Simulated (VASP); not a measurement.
# BiAuO3 (Pm-3m) in VASP: notebook, part 2 of 2

VASP 6.6.1.

## 3. Relaxation of cell and atoms, PBEsol

This run uses another cell than the first one, of 17.80 Å³/atom.

INCAR reads:

```
  PREC = Accurate
  ENCUT = 600
  EDIFF = 1E-6
  ISMEAR = -1
  SIGMA = 0.02
  LREAL = False
  LASPH = True
  NELM = 80
  ALGO = Normal
  ISIF = 3
  LWAVE = False
  LCHARG = False
  GGA = PS
  IBRION = 2
  NSW = 100
  EDIFFG = -0.01
```

KPOINTS reads:

```
regular mesh
0
Gamma
  6 6 6
```

POSCAR reads:

```
BiAuO3
1.0
    4.4649000000      0.0000000000      0.0000000000
    0.0000000000      4.4649000000      0.0000000000
    0.0000000000      0.0000000000      4.4649000000
Bi Au O
1 1 3
Direct
    0.0000000000      0.0000000000      0.0000000000
    0.5000000000      0.5000000000      0.5000000000
    0.5000000000      0.5000000000      0.0000000000
    0.5000000000      0.0000000000      0.5000000000
    0.0000000000      0.5000000000      0.5000000000
```

Potentials or basis: VASP PAW PBE potentials, release 64 (Bi_d, Au, O).

Run with:

```sh
cat potpaw_PBE.64/Bi_d/POTCAR potpaw_PBE.64/Au/POTCAR potpaw_PBE.64/O/POTCAR > POTCAR
mpirun -np 1 vasp_std > vasp.out
```

OUTCAR:

```text
PREC = Accurate
   ENCUT = 600
   EDIFF = 1E-6
   ISMEAR = -1
   LREAL = False
   LASPH = True
   NELM = 80
   ISIF = 3
   GGA = PS
   IBRION = 2
   NSW = 100
   EDIFFG = -0.01

 ion  position               nearest neighbor table
   1  0.000  0.000  0.000-
   2  0.500  0.500  0.500-   3 2.23   4 2.23   5 2.23   3 2.23   4 2.23   5 2.23
   3  0.500  0.500  0.000-   2 2.23   2 2.23
   4  0.500  0.000  0.500-   2 2.23   2 2.23
   5  0.000  0.500  0.500-   2 2.23   2 2.23

  LATTYP: Found a simple cubic cell.
 ALAT       =     4.4649000000

  Lattice vectors:

 A1 = (   4.4649000000,   0.0000000000,   0.0000000000)
 A2 = (   0.0000000000,   4.4649000000,   0.0000000000)
 A3 = (   0.0000000000,   0.0000000000,   4.4649000000)

Analysis of symmetry for initial positions (statically):
=====================================================================
 Subroutine PRICEL returns:
[... 179 lines left out ...]
 fundamental gap:      0.1331163804
 Fermi energy:         3.7655293447

 k-point     1 :       0.0000    0.0000    0.0000
  band No.  band energies     occupation
      1     -20.3004      2.00000
      2     -20.3004      2.00000
      3     -20.2849      2.00000
      4     -20.2849      2.00000
      5     -20.2849      2.00000
      6     -13.5119      2.00000
[... 763 lines left out ...]
--------------------------------------- Ionic step        6  -------------------------------------------

 number of electron      43.9999995 magnetization

 Free energy of the ion-electron system (eV)
  ---------------------------------------------------
  ext. energy  EPLUGINS =         0.00000000
  ---------------------------------------------------
  free energy    TOTEN  =       -24.73996789 eV

  energy without entropy =      -24.73475594  energy(sigma->0) =      -24.73736192

 E-fermi :   7.5951     XC(G=0): -11.6850

 val. band max:        7.5519879030   @ k =   0.3333   0.3333   0.1667
 cond. band min:       7.5994378364   @ k =   0.5000   0.3333   0.1667
 fundamental gap:      0.0474499334
 Fermi energy:         7.5950616643

 k-point     1 :       0.0000    0.0000    0.0000
  band No.  band energies     occupation
      1     -16.8181      2.00000
      2     -16.8181      2.00000
      3     -16.7809      2.00000
      4     -16.7809      2.00000
      5     -16.7809      2.00000
      6     -12.1757      2.00000
[... 601 lines left out ...]
  FREE ENERGIE OF THE ION-ELECTRON SYSTEM (eV)
  ---------------------------------------------------
  free  energy   TOTEN  =       -24.7399678939 eV

  energy  without entropy=      -24.7347559372  energy(sigma->0) =      -24.73736192

 reached required accuracy - stopping structural energy minimisation
```

OSZICAR:

```text
N       E                     dE             d eps       ncg     rms          rms(c)
DAV:   1     0.475962588211E+03    0.47596E+03   -0.24517E+04  1040   0.202E+03
[... 63 lines left out ...]
DAV:   2    -0.247405557653E+02    0.20792E-02   -0.12464E-02  1084   0.863E-01    0.346E-01
DAV:   3    -0.247400573461E+02    0.49842E-03   -0.11711E-03  1150   0.304E-01    0.175E-01
DAV:   4    -0.247399721632E+02    0.85183E-04   -0.71637E-04  1186   0.273E-01    0.169E-02
DAV:   5    -0.247399664822E+02    0.56810E-05   -0.64931E-05  1056   0.833E-02    0.320E-02
DAV:   6    -0.247399693931E+02   -0.29108E-05   -0.94868E-06  1088   0.286E-02    0.132E-02
DAV:   7    -0.247399678298E+02    0.15632E-05   -0.50512E-06   870   0.213E-02    0.149E-03
DAV:   8    -0.247399678939E+02   -0.64043E-07   -0.34994E-07   520   0.392E-03
   6 F= -.24739968E+02 E0= -.24737362E+02  d E =-.264138E-03
```

CONTCAR:

```text
BiAuO3
   1.00000000000000
     4.0892148866499838    0.0000000000000000   -0.0000000000000000
     0.0000000000000000    4.0892148866499838   -0.0000000000000000
     0.0000000000000000    0.0000000000000000    4.0892148866499838
  Bi              Au              O
     1     1     3
Direct
     0.0000000000000000    0.0000000000000000    0.0000000000000000
     0.5000000000000000    0.5000000000000000    0.5000000000000000
     0.5000000000000000    0.5000000000000000    0.0000000000000000
     0.5000000000000000    0.0000000000000000    0.5000000000000000
     0.0000000000000000    0.5000000000000000    0.5000000000000000

  0.00000000E+00  0.00000000E+00  0.00000000E+00
  0.00000000E+00  0.00000000E+00  0.00000000E+00
  0.00000000E+00  0.00000000E+00  0.00000000E+00
  0.00000000E+00  0.00000000E+00  0.00000000E+00
  0.00000000E+00  0.00000000E+00  0.00000000E+00
```

Wall time 1.7 min (1 thread of Intel Xeon Platinum 8559C (Emerald Rapids), shared host); peak memory 0.25 GiB.

Results:

```
Free energy                           : -24.7400 eV
Relaxed volume                        : 13.68 Å³/atom
Relaxed cell                          : a = 4.089 Å, b = 4.089 Å, c = 4.089 Å, α = 90.00°, β = 90.00°, γ = 90.00°
Space group after relaxing (to 0.1 Å) : Pm-3m (No. 221)
Energy gained by relaxing             : 380.6 meV/atom
Ionic steps                           : 6
Pressure after relaxing               : 0.0 GPa
Band gap on the k mesh                : zero (bands 22 and 23 overlap by 5.59 eV)
```

Step by step:
| step | energy change (eV) | largest force (eV/Å) | pressure (GPa) | volume (Å³) |
| --- | --- | --- | --- | --- |
| 1 | 0.0000 | 0.0000 | -22.72 | 89.01 |
| 2 | -1.2860 | 0.0000 | 27.40 | 60.29 |
| 3 | -1.9029 | 0.0000 | -0.46 | 68.56 |
| 4 | -1.9029 | 0.0000 | 0.45 | 68.19 |
| 5 | -1.9030 | 0.0000 | -0.39 | 68.54 |
| 6 | -1.9032 | 0.0000 | 0.00 | 68.38 |

Final structure:
```
Bi Au O
1.0
     4.08921    0.00000    0.00000
     0.00000    4.08921    0.00000
     0.00000    0.00000    4.08921
Bi Au O
1 1 3
Direct
  0.00000 0.00000 0.00000
  0.50000 0.50000 0.50000
  0.50000 0.50000 0.00000
  0.50000 0.00000 0.50000
  0.00000 0.50000 0.50000
```

Caveat: the volume moved by over 15 % at a fixed basis, so the end points are rough; the PAW data sets were made with another functional, which shifts forces and pressure a little; spin-orbit coupling is left out, which moves the levels of the heavy elements.
